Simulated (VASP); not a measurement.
These are LDA (Ceperley-Alder, Perdew-Zunger), VASP's LDA PAW potentials (set 64) (plane waves; VASP) values and carry that method's errors.

A VASP calculation is set up with these files.

### POSCAR
```
YN
4.8223710
  0.0000000000   0.5000000192   0.5000000192
  0.5000000192   0.0000000000   0.5000000192
  0.5000000192   0.5000000192   0.0000000000
Y N
1 1
Cart
  0.0000000000   0.0000000000   0.0000000000
  0.5000000192   0.5000000192   0.5000000192
```

File KPOINTS:
```
k-points along high-symmetry lines
15
Line-mode
Reciprocal
  0.000000   0.000000   0.000000 ! GAMMA
  0.500000   0.000000   0.500000 ! X

  0.500000   0.000000   0.500000 ! X
  0.625000   0.250000   0.625000 ! U

  0.375000   0.375000   0.750000 ! K
  0.000000   0.000000   0.000000 ! GAMMA

  0.000000   0.000000   0.000000 ! GAMMA
  0.500000   0.500000   0.500000 ! L

  0.500000   0.500000   0.500000 ! L
  0.500000   0.250000   0.750000 ! W

  0.500000   0.250000   0.750000 ! W
  0.500000   0.000000   0.500000 ! X
```

INCAR:
```
LMAXMIX  =  4   # l cut-off of mixed one-centre charges
PREC  =  Accurate
LCHARG  =  F
ISMEAR  =  0   # Gaussian
LWAVE  =  F
SYSTEM  =  YN
SIGMA  =  0.05
LASPH  =  T   # aspherical one-centre terms
ICHARG  =  11
LORBIT  =  11
ALGO  =  Normal
LREAL  =  F
ENCUT  =  520   # plane-wave cut-off (eV)
NELM  =  100   # most electronic steps
EDIFF  =  1E-7
```

POTCAR, in this order: Y_sv N (LDA.64 set). Program: vasp_std. Read from the step before: CHGCAR.

What VASP printed:

### OSZICAR
```
       N       E                     dE             d eps       ncg     rms          rms(c)
DAV:   1     0.516295052596E+02    0.51630E+02   -0.88453E+03  2160   0.134E+03
DAV:   2    -0.143494916900E+02   -0.65979E+02   -0.61205E+02  2732   0.246E+02
DAV:   3    -0.173194696979E+02   -0.29700E+01   -0.28687E+01  2980   0.418E+01
DAV:   4    -0.174251999418E+02   -0.10573E+00   -0.10506E+00  2820   0.705E+00
DAV:   5    -0.174277279624E+02   -0.25280E-02   -0.25273E-02  2892   0.887E-01
DAV:   6    -0.174277765762E+02   -0.48614E-04   -0.48613E-04  2896   0.977E-02
DAV:   7    -0.174277770036E+02   -0.42737E-06   -0.42699E-06  2712   0.900E-03
DAV:   8    -0.174277770090E+02   -0.53656E-08   -0.59077E-08  1884   0.905E-04
   1 F= -.17427777E+02 E0= -.17425828E+02  d E =-.389850E-02
```

OUTCAR:
```
 val. band max:        4.1999422486   @ k =   0.5000   0.0000   0.5000

 cond. band min:       4.2258314255   @ k =   0.4643   0.0000   0.4643



 k-point     1 :       0.0000    0.0000    0.0000
  band No.  band energies     occupation
      1     -36.1807      2.00000
      2     -15.9095      2.00000
      3     -15.9095      2.00000
      4     -15.9095      2.00000
      5      -8.6135      2.00000
      6       4.1874      1.50992
      7       4.1874      1.50991
      8       4.1874      1.50991
      9       7.2992      0.00000
     10       7.2992      0.00000
     11       7.2992      0.00000
     12       8.7176      0.00000

 k-point     2 :       0.0357    0.0000    0.0357
  band No.  band energies     occupation
      1     -36.1782      2.00000
      2     -15.9297      2.00000
      3     -15.9144      2.00000
      4     -15.9144      2.00000
      5      -8.5779      2.00000
      6       3.9965      2.00000
      7       4.1550      1.89193
      8       4.1550      1.89192
      9       7.2322      0.00000
     10       7.3897      0.00000
     11       7.3897      0.00000
     12       8.8049      0.00000

 k-point     3 :       0.0714    0.0000    0.0714
  band No.  band energies     occupation
      1     -36.1710      2.00000
      2     -15.9878      2.00000
      3     -15.9290      2.00000
      4     -15.9290      2.00000
      5      -8.4768      2.00000
      6       3.5267      2.00000
      7       4.0709      1.99993
      8       4.0709      1.99993
      9       7.0441      0.00000
     10       7.6459      0.00000
     11       7.6459      0.00000
     12       8.9550      0.00000

 k-point     4 :       0.1071    0.0000    0.1071
  band No.  band energies     occupation
      1     -36.1593      2.00000
      2     -16.0764      2.00000
      3     -15.9524      2.00000
      4     -15.9524      2.00000
      5      -8.3268      2.00000
      6       2.9535      2.00000
      7       3.9632      2.00000
...
```

The density is held fixed in this step, so its total energy and stress have no physical meaning.

The compound is YN in the rock salt structure. It was relaxed first.
